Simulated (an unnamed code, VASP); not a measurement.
**GeS: VASP beside the unnamed code**

Wanted: the spread between two codes on one cell, functional and k mesh. The structure shown is the end of the unnamed-code relaxation below.

Main program and level: unnamed code; plane waves, with VASP 6.6.1 beside it; LDA.

### Step 1. The structure

The cell holds 4 atoms: 2 Ge and 2 S. Its edges and angles: a = 3.970 Å, b = 3.705 Å, c = 31.700 Å, α = 90.0°, β = 90.0°, γ = 90.0°. Vacuum lies along c.

### Step 2. The unnamed code: relaxation, LDA

The unnamed code runs on its default PAW (the set named soft_2) files.

This run makes the geometry at which the two programs are then compared.

The input, input.yaml:

```yaml
crystal:
  lattice:
    - [4.03087671, 0.0, 0.0]
    - [0.0, 3.359063925, 0.0]
    - [0.0, 0.0, 31.7]
  atoms:
    - { symbol: Ge, position: [0.1, 0.0, 0.5353213873] }
    - { symbol: S, position: [0.5, 0.5, 0.5296699653] }
    - { symbol: Ge, position: [0.6, 0.5, 0.4646786127] }
    - { symbol: S, position: [0.0, 0.0, 0.4703300347] }
  periodic: [true, true, false]
kpoints:
  mp_grid: { grid: [6, 6, 1] }
hamiltonian:
  xc: lda
scf:
  occupations: { method: fermi_dirac, width: 0.02 }
relax:
  f_tol: 0.01
  max_steps: 100
  cell: {}
```

Launch:

```console
$ dft run input.yaml --threads 3 --pin off --max-ram 92160MiB --backend cuda --devices 1 --max-vram 13GiB --events-out ev --progress --plain --runs-dir out
```

Numbers of over 12 decimals in the logs are rounded to 6 here.

The program printed:

```text
GPUs: using 1 of 1 available (devices: 1).
Engine: dft, x86_64-unknown-linux-gnu
Pseudopotentials: kind: paw
Pseudopotential: Ge, paw, valence charge 14, recommended cutoff 420 eV (normal), Ge.paw
Pseudopotential: S, paw, valence charge 6, recommended cutoff 420 eV (normal), S.paw
Functional definition: SPW92
  exchange = slater_x
  correlation = pw_c
device memory: the entry about to start is reckoned to put 2.3 GiB on a device that reports 25.6 GiB free (of which the cap on the GPU budget leaves the run 13.0 GiB)
GPU FFT provider: cuFFT
GPU libraries: cuBLAS 13.8.2, cuFFT 12.4.0, cuSOLVER 12.3.4
Crystal: 4 atoms, lattice volume = 429.217 Å³
Basis set: ecut = 420 eV, 8423 PW (Γ)
Bands: 24, of which v1, the nominal top of the filled ones, is band 20 counted from 1 (19 counted from 0)
Symmetry: 4 space group operations
Space group: Pmn21 (ITA 31), of the structure as read, at distance tolerance 7.5e-5 Å
k-points: 16 of 36 (time reversal used)
Non-local potential: Ge, projectors of the file, l = 0: 2, l = 1: 2, l = 2: 3, l = 3: 1
Non-local potential: S, projectors of the file, l = 0: 2, l = 1: 2, l = 2: 2
PAW form: soft (Blöchl's): semilocal exchange-correlation on the pseudo side does not see the compensation charge
PAW frozen core: Ge, regenerated for the run's functional, and the local potential with it (the file was generated under x = pbe(κ = 0.804, μ = 0.219515), c = pbe(β = 0.066725))
PAW frozen core: S, regenerated for the run's functional, and the local potential with it (the file was generated under x = pbe(κ = 0.804, μ = 0.219515), c = pbe(β = 0.066725))
PAW one-centre angular grid: Ge, 590 points (default); XC on 64 Gauss nodes
PAW one-centre angular grid: S, 110 points (default); XC on 64 Gauss nodes
Initial density: superposition of atomic densities (neutral atoms: chi_scale 0, normalization atom), corrected by the library's trained network
Initial wavefunctions: pseudopotential atomic-orbital guess
GPU buffer pool allocated for 139968 grid points (all kernels)
GPU transforms: local potential and band sums: pruned to the plane-wave sphere, on 27×24×216
Functional: x = slater, c = lda
SCF iter   1: F=—  HF=-10170.163946 eV  |F-HF|=—  |Δ(HF+E_count)|=         —  Δρ=3.00e-3  dr2=5.62e-2  ethr=1.77e-3  ⟨swp⟩=13.8  Hψ=2933  notcnv=0
preconditioner: auto → Resta (q_TF=auto, 1.837 Å⁻¹)  ε∞=1.4  [insulator: Δε(μ)=0.670 eV  Ē_g=18.756 eV  σ=0.020 eV  W_gap=1.00  n_scr=36 (ndim 8)  ℏωp=11.3 eV  f_vac=0.799  D(μ)=0.00/eV (n_scr^D=0)  ε∞_Penn≈1.4  vacuum switching on, ρ_ref=2.6e-2 e/Å³]
SCF iter   2: F=—  HF=-10170.147540 eV  |F-HF|=—  |Δ(HF+E_count)|=   1.64e-2  Δρ=1.18e-3  dr2=4.30e-3  ethr=1.40e-4  ⟨swp⟩=4.2  Hψ=960  notcnv=0
SCF iter   3: F=—  HF=-10170.147045 eV  |F-HF|=—  |Δ(HF+E_count)|=   4.95e-4  Δρ=5.04e-4  dr2=6.16e-4  ethr=1.08e-5  ⟨swp⟩=2.8  Hψ=846  notcnv=0
SCF iter   4: F=—  HF=-10170.147052 eV  |F-HF|=—  |Δ(HF+E_count)|=   6.72e-6  Δρ=1.27e-4  dr2=4.82e-5  ethr=1.54e-6  ⟨swp⟩=3.1  Hψ=710  notcnv=0
SCF iter   5: F=—  HF=-10170.147159 eV  |F-HF|=—  |Δ(HF+E_count)|=   1.07e-4  Δρ=2.90e-5  dr2=3.71e-6  ethr=1.21e-7  ⟨swp⟩=3.6  Hψ=813  notcnv=0
SCF iter   6: F=—  HF=-10170.147159 eV  |F-HF|=—  |Δ(HF+E_count)|=   5.36e-7  Δρ=8.53e-6  dr2=2.84e-7  ethr=9.28e-9  ⟨swp⟩=3.0  Hψ=806  notcnv=0
SCF iter   7: F=-10170.147160 eV  HF=-10170.147160 eV  |F-HF|=8.75e-10  |Δ(HF+E_count)|=   3.85e-8  Δρ=2.48e-6  dr2=1.83e-8  ethr=2.50e-10  ⟨swp⟩=7.0  Hψ=1952  notcnv=0
SCF 1 converged in 7 iterations: F = -10170.147160 eV  dr2 = 1.83e-8
  greatest PAW one-centre occupation: 0.999 electrons in one spin orbital (limit 2), on the Ge atom at site 2 (counted from 0), in its partial waves of l = 2
relax step   1: F+E_penalty+E_count = -10170.14715953 eV  Δ(F+E_penalty+E_count) = +0.000e0 eV  max|allowed force component| = 3.433e0 eV/Å  Δτ_max = 0.0000 Å  P = +7.815 N/m  Ω = 429.217 Å³  fix = [c, alpha, beta]  reactions: c +0.000 N/m  (7 SCF iters, dr2 threshold 1.00e-7 eV, accepted)
[...]
relax step   9: F+E_penalty+E_count = -10171.22716709 eV  Δ(F+E_penalty+E_count) = -2.962e-3 eV  max|allowed force component| = 2.904e-3 eV/Å  Δτ_max = 0.0000 Å  P = +0.063 N/m  Ω = 466.117 Å³  fix = [c, alpha, beta]  reactions: c +0.000 N/m  stress off target by 1.11e-1 N/m on what of the cell is left free  SCF on the basis re-selected at this cell (its energy is not comparable with the rows above)  (8 SCF iters)
[...]
relax step  10: F+E_penalty+E_count = -10171.22728514 eV  Δ(F+E_penalty+E_count) = -1.181e-4 eV  max|allowed force component| = 2.376e-3 eV/Å  Δτ_max = 0.0029 Å  P = +0.018 N/m  Ω = 466.290 Å³  energy of the carried Pulay correction = -4.474e-6 eV  fix = [c, alpha, beta]  reactions: c +0.000 N/m  (5 SCF iters, dr2 threshold 2.06e-8 eV, accepted)
[...]
relax step  11: F+E_penalty+E_count = -10171.22729032 eV  Δ(F+E_penalty+E_count) = -5.182e-6 eV  max|allowed force component| = 2.365e-3 eV/Å  Δτ_max = 0.0000 Å  P = +0.018 N/m  Ω = 466.290 Å³  fix = [c, alpha, beta]  reactions: c +0.000 N/m  stress off target by 2.19e-2 N/m on what of the cell is left free  SCF on the basis re-selected at this cell (its energy is not comparable with the rows above)  (7 SCF iters)
basis re-selected at this cell: Δ(F+E_penalty+E_count) = -5.182e-6 eV, ΔP = -0.000 N/m vs the last step (what re-selecting the basis moved, of the pressure what is left beyond the Pulay correction that the steps carried, after the strain that the cell walked since its last selection, with what the two solves' SCF thresholds leave and, on support functions, any second-order correction that the steps lacked; it is no m [...]
SCF converged after 7 iterations
Free energy (F): -10171.227290 eV
Harris-Foulkes:  -10171.227290 eV  (|F-HF|=3.46e-11)
Internal energy: -10171.227290 eV  (E = F + TS)
E sigma→0 (E₀):  -10171.227290 eV
Fermi energy:    -4.055509 eV
--- Per-component energies (eV) ---
  E_band       = -799.405956
  E_kinetic    = 435.047340
  E_local      = -68658.678663  (includes V_loc(G=0)·N_el)
  E_nonlocal   = 893.672665
  E_hartree    = 33730.632788
  E_xc         = -342.583253
  E_vxc        = -304.908297  (∫ρ·V_xc dr)
  E_paw        = -5009.874820  (= ΣΔE_a)
  E_vpaw       = -625.805141  (= ΣTr[D̂ρ^β])
  E_aug_tail   = 0.000599  (compensation charges beyond the density's cutoff)
  E_ewald      = 28776.433005
  E_core_change = 4.123048  (= ΣΔE_core)
  E_smearing   = -0.000000  (= −TS)
  E_closure    = -0.000000  (closes the sum)
  Σ components = -10171.227290   (vs F -10171.227290, Δ=0.00e0)
--- Forces (eV/Å), atoms counted from 1 ---
  atom   1  Ge    -0.00126294     0.00000000     0.00236517
  atom   2  S      0.00125326     0.00000000    -0.00199708
  atom   3  Ge    -0.00126294     0.00000000    -0.00236517
  atom   4  S      0.00125326     0.00000000     0.00199708
  max |Σ_I F_I| component: 1.94e-5 eV/Å
--- 2D stress c σ (N/m, compression-positive) ---
        0.014174      -0.000000       0.000000
       -0.000000       0.021860       0.000000
        0.000000       0.000000       0.000000
  P = ½ c Tr σ = 0.0180 N/m
--- Band table (eV; the first three rows and the last of 16) ---
  k-point 0: bands = [... 16 lower, -8.5755, -6.9972, -6.9647, -5.2859, -3.3055, -2.0603, -0.9301, -0.5513]
  k-point 1: bands = [... 16 lower, -8.3279, -7.0639, -6.2146, -5.4135, -3.1824, -1.7074, -1.2393, -1.0602]
  k-point 2: bands = [... 16 lower, -7.7581, -6.9348, -5.8444, -5.3423, -3.2580, -2.6112, -2.5016, -1.6871]
  k-point 15: bands = [... 16 lower, -9.0567, -9.0567, -6.7777, -6.7777, -1.2558, -1.2558, 0.5803, 0.5803]
--- Relaxed structure (9 steps of the walk, 8 accepted, 2 SCFs on fresh bases) ---
  F+E_penalty+E_count = -10171.22729032 eV   max|allowed force component| = 2.365e-3 eV/Å   (the final SCF, on the basis selected at the relaxed cell)
  cell:  # Å, volume = 466.2901 Å³
    - [3.969742, -1.96767040827928e-17, 0]
    - [-1.6397253402327334e-17, 3.705396, 0]
    - [0, 0, 31.7]
  atoms:
    - { symbol: Ge, position: [0.091426, 5.711747798384271e-19, 0.537882] }
    - { symbol: S, position: [0.508574, 0.5, 0.535993] }
    - { symbol: Ge, position: [0.591426, 0.5, 0.462118] }
    - { symbol: S, position: [0.00857448, -5.711747798384211e-19, 0.464007] }
```

It took 36 s on 1 × NVIDIA H100 80GB HBM3 (shared by up to 6 runs) with 3 threads of AMD EPYC 7R13 (Zen 3), shared host; peak memory 1 GiB.

### Step 3. VASP: single point, LDA

The same cell, functional (in two slightly different forms), mesh and smearing now go to VASP, with its own data sets.

Lines of VASP's logs that name or quote its potential files are left out.

The input, INCAR:

```
SYSTEM = GeS
PREC = Accurate
ENCUT = 410
EDIFF = 1E-06
NELM = 120
ISMEAR = -1
SIGMA = 0.02
LREAL = .FALSE.
ALGO = Normal
GGA = CA
NBANDS = 26
LORBIT = 11
LWAVE = .FALSE.
LCHARG = .FALSE.
ISIF = 2
LDIPOL = .TRUE.
IDIPOL = 3
DIPOL = 0.5 0.5 0.5
LVHAR = .TRUE.
LASPH = .TRUE.
GGA_COMPAT = .FALSE.
EFERMI = MIDGAP
NELMDL = -8
```

The input, POSCAR:

```
GeS
1.0
    3.9697421728      0.0000000000      0.0000000000
    0.0000000000      3.7053960299      0.0000000000
    0.0000000000      0.0000000000     31.7000000000
Ge S
2 2
Direct
    0.0914255249      0.0000000000      0.5378816061
    0.5914255249      0.5000000000      0.4621183939
    0.5085744751      0.5000000000      0.5359931841
    0.0085744751      0.0000000000      0.4640068159
```

The input, KPOINTS:

```
Automatic mesh
0
Gamma
6 6 1
0 0 0
```

PAW data sets: Ge_d and S (LDA family, release 64).

Launch:

```console
$ mpirun -np 1 vasp_std
```

The program printed:

```text
[banner, memory and clock lines left out]
running    1 mpi-ranks, on    1 nodes
 distrk:  each k-point on    1 cores,    1 groups
 distr:  one band on    1 cores,    1 groups

 POSCAR found type information on POSCAR GeS
 POSCAR found :  2 types and       4 ions
 LDA part: xc-table for (Slater(with rela. corr.)+CA(PZ))
 , standard interpolation
 POSCAR, INCAR and KPOINTS ok, starting setup
 FFT: planning ... GRIDC
 FFT: planning ... GRID_SOFT
 FFT: planning ... GRID
 WAVECAR not read
 entering main loop
       N       E                     dE             d eps       ncg     rms          rms(c)
DAV:   1     0.275724542068E+03    0.27572E+03   -0.16729E+04   968   0.130E+03
DAV:   2     0.220503568886E+02   -0.25367E+03   -0.24945E+03  1132   0.272E+02
DAV:   3    -0.194515917242E+02   -0.41502E+02   -0.41118E+02  1240   0.127E+02
DAV:   4    -0.208922378789E+02   -0.14406E+01   -0.14345E+01  1050   0.295E+01
DAV:   5    -0.209402567160E+02   -0.48019E-01   -0.47961E-01  1290   0.514E+00
DAV:   6    -0.209408744418E+02   -0.61773E-03   -0.61764E-03  1296   0.534E-01
DAV:   7    -0.209408957075E+02   -0.21266E-04   -0.21266E-04  1312   0.887E-02
DAV:   8    -0.209408968706E+02   -0.11630E-05   -0.11630E-05  1282   0.188E-02    0.956E+00
DAV:   9    -0.205083108224E+02    0.43259E+00   -0.11352E+00  1102   0.581E+00    0.629E+00
DAV:  10    -0.204651866228E+02    0.43124E-01   -0.35175E-01  1142   0.276E+00    0.718E-01
DAV:  11    -0.204536633922E+02    0.11523E-01   -0.64231E-02  1022   0.156E+00    0.375E-01
DAV:  12    -0.204518263214E+02    0.18371E-02   -0.72658E-03  1018   0.459E-01    0.192E-01
DAV:  13    -0.204519582502E+02   -0.13193E-03   -0.58931E-04  1144   0.155E-01    0.629E-02
DAV:  14    -0.204519812887E+02   -0.23039E-04   -0.10989E-03   926   0.122E-01    0.322E-02
[...]
DAV:  20    -0.204539762841E+02   -0.46572E-04   -0.13994E-06   742   0.498E-03    0.239E-03
DAV:  21    -0.204540541932E+02   -0.77909E-04   -0.47079E-06   732   0.649E-03    0.381E-03
DAV:  22    -0.204540689223E+02   -0.14729E-04   -0.45966E-07   736   0.332E-03    0.267E-03
DAV:  23    -0.204540811796E+02   -0.12257E-04   -0.61483E-07   696   0.325E-03    0.743E-04
DAV:  24    -0.204540871862E+02   -0.60066E-05   -0.27043E-07   674   0.185E-03    0.118E-03
DAV:  25    -0.204540888815E+02   -0.16953E-05   -0.43834E-08   732   0.126E-03    0.251E-04
DAV:  26    -0.204540902018E+02   -0.13203E-05   -0.36568E-08   636   0.855E-04    0.557E-04
DAV:  27    -0.204540906420E+02   -0.44017E-06   -0.96504E-09   634   0.715E-04
   1 F= -.20454091E+02 E0= -.20454091E+02  d E =-.255802E-17
```

Hardware: 1 MPI rank of Intel Xeon Platinum 8375C at 2.90GHz (Ice Lake), shared host.

Parts of OUTCAR (step 3):

```text
ion  position               nearest neighbor table
   1  0.091  0.000  0.538-   4 2.36   3 2.49   3 2.49
   2  0.591  0.500  0.462-   3 2.36   4 2.49   4 2.49
   3  0.509  0.500  0.536-   2 2.36   1 2.49   1 2.49
   4  0.009  0.000  0.464-   1 2.36   2 2.49   2 2.49

  LATTYP: Found a simple orthorhombic cell.
 ALAT       =     3.7053960299
 B/A-ratio  =     1.0713408609
 C/A-ratio  =     8.5550909388

 Subroutine GETGRP returns: Found  4 space group operations
 (whereof  2 operations were pure point group operations)

The static configuration has the point symmetry C_1h.
 The point group associated with its full space group is C_2v.

 Found     16 irreducible k-points:

   k-points           NKPTS =     16   k-points in BZ     NKDIM =     16   number of bands    NBANDS=     26

   dimension x,y,z NGX =    28 NGY =   24 NGZ =  210
   dimension x,y,z NGXF=    56 NGYF=   48 NGZF=  420

   ENCUT  =  410.0 eV  30.13 Ry    5.49 a.u.   6.55  6.12 52.34*2*pi/ulx,y,z

   NELECT =      40.0000    total number of electrons

 k-points in reciprocal lattice and weights: Automatic mesh
   0.00000000  0.00000000  0.00000000       0.028
   0.16666667  0.00000000  0.00000000       0.056
   0.33333333  0.00000000  0.00000000       0.056
   0.50000000  0.00000000  0.00000000       0.028
   0.00000000  0.16666667  0.00000000       0.056
   0.16666667  0.16666667  0.00000000       0.111
   0.33333333  0.16666667  0.00000000       0.111
   0.50000000  0.16666667  0.00000000       0.056
   0.00000000  0.33333333  0.00000000       0.056
[...]
0.33333333  0.50000000  0.00000000       0.056
   0.50000000  0.50000000  0.00000000       0.028

 dipolmoment           0.000000      0.000000     -0.000000 electrons x Angstroem

 average (electrostatic) potential at core
       1 -82.9565       2 -82.9565       3 -95.1160       4 -95.1160

 E-fermi :  -2.3504

 k-point     1 :       0.0000    0.0000    0.0000
  band No.  band energies     occupation
    ...
     16      -7.1520      2.00000
     17      -6.8796      2.00000
     18      -5.2945      2.00000
     19      -5.2675      2.00000
     20      -3.5814      2.00000
     21      -1.6006      0.00000
     22      -0.3540      0.00000
     23       0.7765      0.00000
     24       1.1620      0.00000
     25       1.6237      0.00000
    ...

 k-point     2 :       0.1667    0.0000    0.0000
  band No.  band energies     occupation
    ...
     16      -6.6829      2.00000
     17      -6.5727      2.00000
     18      -5.1844      2.00000
     19      -4.3639      2.00000
     20      -3.8049      2.00000
     21      -1.4701      0.00000
     22       0.0016      0.00000
     23       0.0535      0.00000
     24       0.6673      0.00000
     25       1.4116      0.00000
    ...

 k-point     3 :       0.3333    0.0000    0.0000
  band No.  band energies     occupation
    ...
     16      -6.1432      2.00000
     17      -5.8138      2.00000
     18      -5.1161      2.00000
     19      -4.1803      2.00000
     20      -3.1002      2.00000
     21      -1.4094      0.00000
     22      -0.9327      0.00000
     23      -0.4872      0.00000
     24       0.0798      0.00000
     25       0.5363      0.00000
    ...

  Total       -0.0563456     -0.0558482     -0.1000475      0.0000000      0.0000000      0.0000000
  in kB       -0.1936040     -0.1918950     -0.3437642      0.0000000      0.0000000      0.0000000
  external PRESSURE =      -0.2430877 kB  Pullay stress =       0.0000000 kB

  energy-cutoff  :      410.00
  volume of cell :      466.29
      direct lattice vectors                 reciprocal lattice vectors
     3.969742173  0.000000000  0.000000000     0.251905528  0.000000000  0.000000000
     0.000000000  3.705396030  0.000000000     0.000000000  0.269876686  0.000000000
     0.000000000  0.000000000 31.700000000     0.000000000  0.000000000  0.031545741

 POSITION                                       TOTAL-FORCE (eV/Angst)
 -----------------------------------------------------------------------------------
      0.36294      0.00000     17.05085        -0.009879      0.000000      0.010242
      2.34781      1.85270     14.64915        -0.009879      0.000000     -0.010242
      2.01891      1.85270     16.99098         0.009879      0.000000      0.006345
      0.03404      0.00000     14.70902         0.009879      0.000000     -0.006345
 -----------------------------------------------------------------------------------
    total drift:                                0.000006      0.000000     -0.000004

  FREE ENERGIE OF THE ION-ELECTRON SYSTEM (eV)
  ---------------------------------------------------
  free  energy   TOTEN  =       -20.4540906420 eV

  energy  without entropy=      -20.4540906420  energy(sigma->0) =      -20.45409064

 vacuum level on the upper side and lower side of the slab         1.711         1.711

 total charge
# of ion       s       p       d       tot
------------------------------------------
    1        1.333   0.820  10.044  12.197
    2        1.333   0.820  10.044  12.197
    3        1.356   2.331   0.000   3.687
    4        1.356   2.331   0.000   3.687
--------------------------------------------------
tot          5.377   6.303  20.089  31.769

[... 3 further parts left out ...]
```

### Step 4. Differences

Known differences besides the potentials themselves: the two LDA forms differ slightly; the unnamed code cuts the interaction across the vacuum, VASP repeats the sheet with a dipole correction (LDIPOL); the cutoff is 420 eV in the unnamed code and 410 eV in VASP; VASP's log shows a relativistic correction to its local exchange, the unnamed code's none. Total energies have different zeros and are not compared.

Compared:

```
              quantity  unnamed  VASP  difference
gap on the k mesh (eV)   1.510  1.500      +0.011
```

The largest component of a force difference here is 9 meV/Å. A gap on the mesh is an upper bound, since the band edges may lie between its points. Where the cell holds vacuum, a pressure given here is an average over it and none of the material.

### Step 5. Summary of results

```json
{"difference in gap on the k mesh (single point, LDA)": "0.011 eV", "r.m.s. force difference (single point, LDA)": "6.8 meV/Å"}
```

**Reading.** The r.m.s. force difference is 6.8 meV/Å (single point, LDA), within the 12 meV/Å picked in this series as the mark of a large difference. Such differences can come from data sets, numerical settings and the points named under the comparisons, not from the functional's error against experiment.

[Lines on the potential files, build, host, timing and source positions are cut from VASP's logs without a mark.]

[Logs are printed without paths, hosts, clocks, repeated set-up lines and the standing remarks that a program may print on its own settings, such as how far it seeks lower states.]

[Hosts, paths, dates, database ids (printed as entryN), source tags and the programs' standing remarks are cut or masked in the printed files.]

[VASP runs that did not converge can be left out without a line of their own.]
